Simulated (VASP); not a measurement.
# NiSn (Fm-3m) in VASP: relaxation of cell and atoms with PBE

Aim: the relaxation of cell and atoms of NiSn with PBE.

Everything below comes from runs of VASP 6.6.1. Logs are shortened: lines on timing, memory, paths and dates and some standing lists are left out, and cuts for length are marked.

### 1 The cell of the first run

The structure is cubic, space group Fm-3m (No. 225). The conventional cell has a = 5.258 Å, b = 5.258 Å, c = 5.258 Å, α = 90.00°, β = 90.00°, γ = 90.00°. Within 3.5 Å of Ni (site symmetry m-3m) lie 6 Sn at 2.63 Å. Within 3.5 Å of Sn (site symmetry m-3m) lie 6 Ni at 2.63 Å.

### 2 Relaxation of cell and atoms, PBE

INCAR reads:

```
ALGO     = Normal         # electronic algorithm
EDIFF    = 1E-6           # SCF threshold, eV
EDIFFG   = -0.005         # ionic threshold
ENCUT    = 600            # plane-wave cutoff, eV
GGA      = PE             # functional
IBRION   = 2              # ionic algorithm
ISIF     = 3              # what is computed and relaxed
ISMEAR   = 0              # smearing method
LASPH    = True           # aspherical terms in the spheres
LCHARG   = False          # write CHGCAR
LREAL    = False          # projectors in reciprocal space
LWAVE    = False          # write WAVECAR
NELM     = 100            # most SCF steps
NSW      = 100            # ionic steps
PREC     = Accurate       # precision mode
SIGMA    = 0.1            # smearing width, eV
```

KPOINTS reads:

```
k-points
0
Gamma
  12 12 4
```

POSCAR reads:

```
NiSn
1.0
    3.7182650000      0.0000000000      0.0000000000
   -1.8591320000      3.2201120000      0.0000000000
    0.0000000000      0.0000000000      9.1078520000
Ni Sn
3 3
Direct
    0.0000000000      0.0000000000      0.0000000000
    0.3333333300      0.6666666700      0.3333333300
    0.6666666700      0.3333333300      0.6666666700
    0.6666666700      0.3333333300      0.1666666700
    0.0000000000      0.0000000000      0.5000000000
    0.3333333300      0.6666666700      0.8333333300
```

Potentials or basis: VASP PAW PBE potentials, release 64 (Ni, Sn_d).

Command:

```console
cat potpaw_PBE.64/Ni/POTCAR potpaw_PBE.64/Sn_d/POTCAR > POTCAR
mpirun -np 1 vasp_std > vasp.out
```

OUTCAR:

```text
EDIFF = 1E-6
   EDIFFG = -0.005
   ENCUT = 600
   GGA = PE
   IBRION = 2
   ISIF = 3
   ISMEAR = 0
   LASPH = True
   LREAL = False
   NELM = 100
   NSW = 100
   PREC = Accurate

 ion  position               nearest neighbor table
   1  0.000  0.000  0.000-   4 2.63   6 2.63   6 2.63   4 2.63   4 2.63   6 2.63
   2  0.333  0.667  0.333-   4 2.63   5 2.63   4 2.63   5 2.63   4 2.63   5 2.63
   3  0.667  0.333  0.667-   6 2.63   5 2.63   6 2.63   5 2.63   6 2.63   5 2.63
   4  0.667  0.333  0.167-   2 2.63   1 2.63   2 2.63   1 2.63   2 2.63   1 2.63   5 3.72   6 3.72
                             5 3.72   6 3.72   5 3.72   6 3.72
   5  0.000  0.000  0.500-   2 2.63   3 2.63   2 2.63   3 2.63   3 2.63   2 2.63   4 3.72   6 3.72
                             4 3.72   6 3.72   4 3.72   6 3.72
   6  0.333  0.667  0.833-   3 2.63   1 2.63   3 2.63   1 2.63   3 2.63   1 2.63   5 3.72   4 3.72
                             5 3.72   4 3.72   5 3.72   4 3.72

  LATTYP: Found a hexagonal cell.
 ALAT       =     3.7182650000
 C/A-ratio  =     2.4494897486

  Lattice vectors:

 A1 = (   3.7182650000,   0.0000000000,   0.0000000000)
 A2 = (  -1.8591320000,   3.2201120000,   0.0000000000)
 A3 = (   0.0000000000,   0.0000000000,   9.1078520000)

Analysis of symmetry for initial positions (statically):
=====================================================================
 Subroutine PRICEL returns following result:

  LATTYP: Found a face centered cubic cell.
 ALAT       =     5.2584206364

  Lattice vectors:

 A1 = (   1.8591323147,  -1.0733706559,   3.0359506363)
 A2 = (   0.0000003147,   2.1467413441,   3.0359506363)
 A3 = (  -1.8591326295,  -1.0733706881,   3.0359507274)

   3 primitive cells build up your supercell.

 Routine SETGRP: Setting up the symmetry group for a
 hexagonal supercell.

 Subroutine GETGRP returns: Found 12 space group operations
 (whereof 12 operations were pure point group operations)
 out of a pool of 24 trial point group operations.

The static configuration has the point symmetry D_3d.

Analysis of symmetry for dynamics (positions and initial velocities):
=====================================================================
 Subroutine PRICEL returns following result:

  LATTYP: Found a face centered cubic cell.
 ALAT       =     5.2584206364

  Lattice vectors:

 A1 = (   1.8591323147,  -1.0733706559,   3.0359506363)
 A2 = (   0.0000003147,   2.1467413441,   3.0359506363)
 A3 = (  -1.8591326295,  -1.0733706881,   3.0359507274)

   3 primitive cells build up your supercell.

 Routine SETGRP: Setting up the symmetry group for a
 hexagonal supercell.

 Subroutine GETGRP returns: Found 12 space group operations
 (whereof 12 operations were pure point group operations)
 out of a pool of 24 trial point group operations.

The dynamic configuration has the point symmetry D_3d.

 Subroutine INISYM returns: Found 12 space group operations
 (whereof 12 operations are pure point group operations),
 and found     3 'primitive' translations

----------------------------------------------------------------------------------------

                                     Primitive cell

  volume of cell :      36.3501

  direct lattice vectors                    reciprocal lattice vectors
     1.859132315 -1.073370656  3.035950636     0.268942647 -0.155274139  0.109795372
     0.000000315  2.146741344  3.035950636    -0.000000000  0.310548205  0.109795372
    -1.859132629 -1.073370688  3.035950727    -0.268942639 -0.155274061  0.109795372

  length of vectors
     3.718264890  3.718265007  3.718265131     0.329386140  0.329386112  0.329386096

  position of ions in fractional coordinates (direct lattice)
     0.000000000  0.000000000  0.000000000
     0.500000030  0.500000000  0.500000000

  ion indices of the primitive-cell ions
   primitive index   ion index
                 1           1
                 2           4

----------------------------------------------------------------------------------------

 KPOINTS: k-points

Automatic generation of k-mesh.
 Grid dimensions read from file:
 generate k-points for:   12   12    4

 Generating k-lattice:

  Cartesian coordinates                     Fractional coordinates (reciprocal lattice)
     0.022411887  0.012939505  0.000000000     0.083333333  0.000000000  0.000000000
     0.000000000  0.025879017  0.000000000     0.000000000  0.083333333  0.000000000
     0.000000000  0.000000000  0.027448843     0.000000000  0.000000000  0.250000000

  Length of vectors
     0.025879016  0.025879017  0.027448843

  Shift w.r.t. Gamma in fractional coordinates (k-lattice)
     0.000000000  0.000000000  0.000000000

 Subroutine IBZKPT returns following result:
 ===========================================

 Found     69 irreducible k-points:

 Following reciprocal coordinates:
            Coordinates               Weight
  0.000000  0.000000  0.000000      1.000000
  0.083333  0.000000  0.000000      6.000000
  0.166667  0.000000  0.000000      6.000000
  0.250000  0.000000  0.000000      6.000000
  0.333333  0.000000  0.000000      6.000000
  0.416667  0.000000  0.000000      6.000000
[... 16 lines left out ...]
  0.166667  0.000000  0.250000      6.000000
  0.000000  0.166667  0.250000      6.000000
 [... further k-points ...]
   k-points           NKPTS =     69   k-points in BZ     NKDIM =     69   number of bands    NBANDS=     43
   number of dos      NEDOS =    301   number of ions     NIONS =      6
   total plane-waves  NPLWV =  72000
   dimension x,y,z NGX =    30 NGY =   30 NGZ =   80
   dimension x,y,z NGXF=    60 NGYF=   60 NGZF=  160
   ions per type =               3   3
   NGX,Y,Z   is equivalent  to a cutoff of  13.41, 13.41, 14.60 a.u.
   NGXF,Y,Z  is equivalent  to a cutoff of  26.83, 26.83, 29.20 a.u.
 SYSTEM =  unknown system
   PREC   = accura    normal or accurate (medium, high low for compatibility)
   ISTART =      0    job   : 0-new  1-cont  2-samecut
   ICHARG =      2    charge: 1-file 2-atom 10-const
   ISPIN  =      1    spin polarized calculation?
   LNONCOLLINEAR =      F non collinear calculations
   LSORBIT =      F    spin-orbit coupling
   LASPH  =      T    aspherical Exc in radial PAW
   ENCUT  =  600.0 eV  44.10 Ry    6.64 a.u.   7.43  7.43 18.19*2*pi/ulx,y,z
   NELM   =    100;   NELMIN=  2; NELMDL= -5     # of ELM steps
   EDIFF  = 0.1E-05   stopping-criterion for ELM
   LREAL  =      F    real-space projection
   EDIFFG = -.5E-02   stopping-criterion for IOM
   NSW    =    100    number of steps for IOM
   IBRION =      2    ionic relax: 0-MD 1-quasi-New 2-CG
   NFREE  =      1    steps in history (QN), initial steepest desc. (CG)
   ISIF   =      3    stress and relaxation
   ISYM   =      2    0-nonsym 1-usesym 2-fastsym
   POTIM  = 0.5000    time-step for ionic-motion
   TEBEG  =    0.0;   TEEND  =   0.0 temperature during run
   PSTRESS=    0.0 pullay stress
   NELECT =      72.0000    total number of electrons
   NUPDOWN=      -1.0000    fix difference up-down
   EMIN   =  10.00;   EMAX   =-10.00  energy-range for DOS
   EFERMI =   0.00;   METHOD = LEGACY
   ISMEAR =     0;   SIGMA  =   0.10  broadening in eV -4-tet -1-fermi 0-gaus
   EFERMI_NEDOS =   21; number of points for ismear=-14 and -15
   IALGO  =     38    algorithm
   IMIX   =      4    mixing-type and parameters
     AMIX     =   0.40;   BMIX     =  1.00
     AMIX_MAG =   1.60;   BMIX_MAG =  1.00
  volume/ion in A,a.u.               =      18.18       122.65
  Fermi-wavevector in a.u.,A,eV,Ry     =   1.425531  2.693862 27.648912  2.032138
  Thomas-Fermi vector in A             =   2.545905
   LORBIT       =      0    0 simple, 1 ext, 2 COOP (PROOUT), +10 PAW based schemes
   GGA     = PE    functional components
   LHFCALC =     F    Hartree Fock is set to
   AEXX    =    0.0000 exact exchange contribution
   IVDW    =     0    specifies the selected vdW correction
   LEPSILON=     F    determine dielectric tensor
   LRPA    =     F    only Hartree local field effects (RPA)
 conjugate gradient relaxation of ions
 non-spin polarized calculation
 Gauss-broadening in eV      SIGMA  =   0.10
  energy-cutoff  :      600.00
  volume of cell :      109.05
 maximum number of plane-waves:      3679
 NGX is ok and might be reduce to    30
   NGX = 15   NGY = 15   NGZ = 37

--------------------------------------- Ionic step        1  -------------------------------------------

 number of electron      72.0000039 magnetization

 Free energy of the ion-electron system (eV)
  ---------------------------------------------------
  ext. energy  EPLUGINS =         0.00000000
  ---------------------------------------------------
  free energy    TOTEN  =       -27.51933272 eV

  energy without entropy =      -27.50405193  energy(sigma->0) =      -27.51169233

------------------------ aborting loop because EDIFF is reached ----------------------------------------

  FORCE on cell =-STRESS in cart. coord.  units (eV):
  Direction    XX          YY          ZZ          XY          YZ          ZX
  --------------------------------------------------------------------------------------
  -------------------------------------------------------------------------------------
  Total        0.4227561      0.4227561      0.3668726      0.0000001     -0.0000000      0.0000000
  in kB        6.2111671      6.2111673      5.3901225      0.0000010     -0.0000000      0.0000000
  external PRESSURE =       5.9374856 kB  Pullay stress =       0.0000000 kB
[... 101 lines left out ...]
  FREE ENERGIE OF THE ION-ELECTRON SYSTEM (eV)
  ---------------------------------------------------
  free  energy   TOTEN  =       -27.5205967794 eV

  energy  without entropy=      -27.5051767367  energy(sigma->0) =      -27.51288676

 E-fermi :   9.7214     XC(G=0): -11.7516

 val. band max:        9.7066141456   @ k =   0.3333   0.2500   0.0000
 cond. band min:       9.7270455242   @ k =   0.0833   0.0833   0.2500
 fundamental gap:      0.0204313785
 Fermi energy:         9.7213760676

 k-point     1 :       0.0000    0.0000    0.0000
  band No.  band energies     occupation
      1     -11.9295      2.00000
      2     -11.9295      2.00000
      3     -11.8625      2.00000
      4     -11.8625      2.00000
      5     -11.8215      2.00000
      6     -11.8215      2.00000
[... 1093 lines left out ...]
     42      13.8832      0.00000
     43      13.8969      0.00000

 [... further k-points ...]

[... ionic steps 4 to 25 ...]

--------------------------------------- Ionic step       26  -------------------------------------------

 number of electron      71.9999984 magnetization

------------------------ aborting loop because EDIFF is reached ----------------------------------------
[... 75 lines left out ...]
--------------------------------------- Ionic step       28  -------------------------------------------

 number of electron      71.9999989 magnetization

 Free energy of the ion-electron system (eV)
  ---------------------------------------------------
  ext. energy  EPLUGINS =         0.00000000
  ---------------------------------------------------
  free energy    TOTEN  =       -27.90212110 eV

  energy without entropy =      -27.88387303  energy(sigma->0) =      -27.89299707

 E-fermi :  10.2155     XC(G=0): -11.9206

 val. band max:       10.1908964576   @ k =   0.1667   0.0833   0.2500
 cond. band min:      10.2162628646   @ k =   0.0000   0.0833   0.2500
 fundamental gap:      0.0253664070
 Fermi energy:        10.2155347239

 k-point     1 :       0.0000    0.0000    0.0000
  band No.  band energies     occupation
      1     -11.5671      2.00000
      2     -11.5671      2.00000
      3     -11.4756      2.00000
      4     -11.4756      2.00000
      5     -11.4376      2.00000
      6     -11.4376      2.00000
[... 1128 lines left out ...]
  FREE ENERGIE OF THE ION-ELECTRON SYSTEM (eV)
  ---------------------------------------------------
  free  energy   TOTEN  =       -27.9021210982 eV

  energy  without entropy=      -27.8838730343  energy(sigma->0) =      -27.89299707

 reached required accuracy - stopping structural energy minimisation
```

Run time: 86 min. Hardware: 1 thread of Intel Xeon Platinum 8559C (Emerald Rapids), shared host; peak memory 0.49 GiB.

What came out:

| Item | Value |
| --- | --- |
| Free energy | -27.9021 eV |
| Relaxed volume | 16.76 Å³/atom |
| Relaxed cell | a = 4.338 Å, b = 4.338 Å, c = 6.169 Å, α = 90.00°, β = 90.00°, γ = 120.00° |
| Space group after relaxing (to 0.1 Å) | R-3m (No. 166) |
| Energy gained by relaxing | 63.8 meV/atom |
| Ionic steps | 28 |
| Pressure after relaxing | 0.0 GPa |
| Band gap on the k mesh | zero (bands 36 and 37 overlap by 2.20 eV) |

Step by step:
```tsv
step	energy change (eV)	largest force (eV/Å)	pressure (GPa)	volume (Å³)
1	0.0000	0.0000	0.59	109.05
2	-0.0009	0.0000	-0.33	110.12
3	-0.0013	0.0000	0.07	109.73
4	-0.0012	0.0000	-0.08	109.80
5	-0.0013	0.0000	-0.01	109.77
6	-0.0013	0.0000	-0.01	109.75
7	-0.0013	0.0000	-0.03	109.75
8	-0.0013	0.0000	0.00	109.76
9	-0.0015	0.0000	0.02	109.76
10	-0.0018	0.0000	0.01	109.76
11	-0.0029	0.0000	0.00	109.77
12	-0.0048	0.0000	-0.09	109.75
13	-0.0119	0.0000	-0.20	109.60
14	-0.0667	0.0000	-0.52	108.86
15	-0.2557	0.0000	-1.15	105.49
16	0.2474	0.0000	15.94	90.28
17	-0.3516	0.0000	-1.02	103.48
18	-0.3784	0.0000	-0.59	101.70
19	-0.3807	0.0000	-0.45	101.31
20	-0.3827	0.0000	-0.04	100.47
21	-0.3824	0.0000	-0.27	100.87
22	-0.3684	0.0000	2.24	98.54
23	-0.3827	0.0000	-0.06	100.61
24	-0.3826	0.0000	0.12	100.56
25	-0.3827	0.0000	0.02	100.60
26	-0.3827	0.0000	0.00	100.60
27	-0.3828	0.0000	0.05	100.55
28	-0.3828	0.0000	0.01	100.53
```

Final structure:
```xyz
6
Lattice="4.3380 0.0000 0.0000 -2.1690 3.7568 0.0000 0.0000 0.0000 6.1689" Properties=species:S:1:pos:R:3 pbc="T T T"
Ni    0.0000    0.0000    0.0000
Ni    0.0000    2.5045    2.0563
Ni    2.1690    1.2523    4.1126
Sn    2.1690    1.2523    1.0281
Sn    0.0000    0.0000    3.0844
Sn    0.0000    2.5045    5.1407
```

Caveat: a cell axis changed by over 15 % at a fixed basis, so the end point is rough; spin-orbit coupling is left out, which moves the levels of the heavy elements.

The gap in the log of VASP goes by the Fermi energy; the results here count the filled bands.